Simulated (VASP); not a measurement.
A 71-atom supercell of AlN (wurtzite) holds Ge on the Al site with a neighbouring N vacancy in charge state -2. It is relaxed twice, once without spin polarisation (closed shell, 0 μB) and once spin-polarised with the total moment held at 2 μB. An open-shell state with zero total moment was not tried. These are PBE GGA, VASP's PBE PAW potentials (set 64) (plane waves; VASP) values and carry that method's errors. Run with PREC = Normal, LREAL = Auto, ISYM = 0, NELECT = 286.0, EDIFF = 1E-5, 400 eV cut-off, 1×1×1 Γ-centred mesh, Gaussian smearing of 0.050 eV, potentials Al N Ge.

The cell is charged, with a uniform compensating background. The supercell is sampled at Γ alone, which is coarse: total energies, pressure and levels can be off, energies of defects by several tenths of an eV.

Problem. Which spin state lies lower, and by how much?

Solution. The state with 2 μB lies lower, by 0.09 eV in this cell at Γ. So small a difference could change sign with a denser mesh or a larger cell.

The cell is a supercell with a defect, built from AlN (wurtzite).
